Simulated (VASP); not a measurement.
VASP runs on CoPt (L1_0) share one base input (PBE GGA, plane waves, VASP's PBE PAW potentials (set 64)) and change the settings named in each case.

File POSCAR:
```
CoPt
1.0
  2.6900000000   0.0000000000   0.0000000000
  0.0000000000   2.6900000000   0.0000000000
  0.0000000000   0.0000000000   3.7000000000
Co Pt
1 1
Cart
  0.0000000000   0.0000000000   0.0000000000
  1.3450000000   1.3450000000   1.8500000000
```

INCAR:
```
ENCUT=400   ! plane-wave cut-off (eV)
LMAXMIX=6   ! l cut-off of mixed one-centre charges
LORBIT=10
LREAL=.FALSE.   ! projection in real space or not
ALGO=Normal
SIGMA=0.1   ! width (eV)
LASPH=.TRUE.
PREC=Accurate
MAGMOM=2.0 0.0
EDIFF=1E-6   ! SCF stop (eV)
GGA=PE   ! PBE
ISPIN=2
SYSTEM=CoPt
NELM=100
LWAVE=.FALSE.
ISMEAR=1
ISIF=2   ! forces and stress, cell fixed
LCHARG=.FALSE.
```

KPOINTS:
```
Regular mesh
0
gamma
  12 12 9
```

POTCAR, in this order: Co Pt (PBE.64 set). Program: vasp_std.

```json
[
 {"change": "base run", "E(σ→0) (eV/atom)": "-6.6535", "pressure (GPa)": "1.45", "moment (μB)": "2.27", "−TS (eV)": "-0.0008"},
 {"change": "LDAU = .TRUE., LDAUJ = 0 0, LDAUL = 2 -1, LDAUTYPE = 2, LDAUU = 1.0 0", "E(σ→0) (eV/atom)": "-6.2607", "pressure (GPa)": "2.53", "moment (μB)": "2.36", "−TS (eV)": "-0.0009"},
 {"change": "LDAU = .TRUE., LDAUJ = 0 0, LDAUL = 2 -1, LDAUTYPE = 2, LDAUU = 2.0 0", "E(σ→0) (eV/atom)": "-5.9049", "pressure (GPa)": "…", "moment (μB)": "2.36", "−TS (eV)": "-0.0002"},
 {"change": "LDAU = .TRUE., LDAUJ = 0 0, LDAUL = 2 -1, LDAUTYPE = 2, LDAUU = 3.0 0", "E(σ→0) (eV/atom)": "-5.6208", "pressure (GPa)": "10.49", "moment (μB)": "2.41", "−TS (eV)": "-0.0002"},
 {"change": "LDAU = .TRUE., LDAUJ = 0 0, LDAUL = 2 -1, LDAUTYPE = 2, LDAUU = 4.0 0", "E(σ→0) (eV/atom)": "-5.3947", "pressure (GPa)": "14.47", "moment (μB)": "2.48", "−TS (eV)": "0.0004"},
 {"change": "LDAU = .TRUE., LDAUJ = 0 0, LDAUL = 2 -1, LDAUTYPE = 2, LDAUU = 5.0 0", "E(σ→0) (eV/atom)": "-5.2100", "pressure (GPa)": "17.23", "moment (μB)": "2.52", "−TS (eV)": "0.0002"},
 {"change": "LDAU = .TRUE., LDAUJ = 0 0, LDAUL = 2 -1, LDAUTYPE = 2, LDAUU = 6.0 0", "E(σ→0) (eV/atom)": "-5.0551", "pressure (GPa)": "19.58", "moment (μB)": "2.61", "−TS (eV)": "-0.0003"},
 {"change": "LDAU = .TRUE., LDAUJ = 0 0, LDAUL = 2 -1, LDAUTYPE = 2, LDAUU = 8.0 0", "E(σ→0) (eV/atom)": "-4.8140", "pressure (GPa)": "…", "moment (μB)": "…", "−TS (eV)": "0.0001"},
 {"change": "LDAU = .TRUE., LDAUJ = 0 0, LDAUL = 2 -1, LDAUTYPE = 2, LDAUU = 5.0 0, LMAXMIX = 2", "E(σ→0) (eV/atom)": "-5.2100", "pressure (GPa)": "17.19", "moment (μB)": "2.52", "−TS (eV)": "0.0002"}
]
```

Some entries are withheld; supply them.

- LDAU = .TRUE., LDAUJ = 0 0, LDAUL = 2 -1, LDAUTYPE = 2, LDAUU = 2.0 0, pressure (GPa): 4.96
- LDAU = .TRUE., LDAUJ = 0 0, LDAUL = 2 -1, LDAUTYPE = 2, LDAUU = 8.0 0, pressure (GPa): 21.60
- LDAU = .TRUE., LDAUJ = 0 0, LDAUL = 2 -1, LDAUTYPE = 2, LDAUU = 8.0 0, moment (μB): 2.67

Energies of different potentials or functionals have different zeros. Unless said otherwise, spin-orbit coupling is left out, though it shifts the bands of the heavy elements here.

Left out are runs that ran out of time, are held back, or changed the cell or the kind of run, fixed moments of cells without a moment, rows past the twelfth, gaps on odd meshes, pressures of charged cells and columns that move by less than the noise.

The compound is CoPt in the L1_0 structure. The cell was not relaxed at this level. The spin order is the one that the start imposed; others were not tried in this run.
